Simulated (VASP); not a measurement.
Data:

```yaml
crystal:
  lattice:
    - [0.00000, 2.87803, 2.87803]
    - [2.87803, 0.00000, 2.87803]
    - [2.87803, 2.87803, 0.00000]
  atoms:
    - { symbol: Eu, position: [0.00000, 0.00000, 0.00000] }
    - { symbol: S, position: [0.50000, 0.50000, 0.50000] }
```

The numbers are results of HSE06 screened hybrid, VASP's PBE PAW potentials (set 64) (plane waves; VASP), not measurements. Run with 520 eV cut-off, 6×6×6 Γ-centred mesh, Gaussian smearing of 0.050 eV, potentials Eu_2 S.

The 4f electrons are frozen in the core of the lanthanide potential, so 4f levels, which can set the real gap, and their magnetism are missing.

Give the stress tensor in GPa (positive for a compressed cell).

```
2.75  0.00  0.00
0.00  2.75  0.00
0.00  0.00  2.75
```
The pressure is its mean diagonal, 2.75 GPa.

The compound is EuS in the rock salt structure. This cell is one point of a volume scan, at 0.94 of the reference volume. The cell's shape comes from a PBE relaxation.
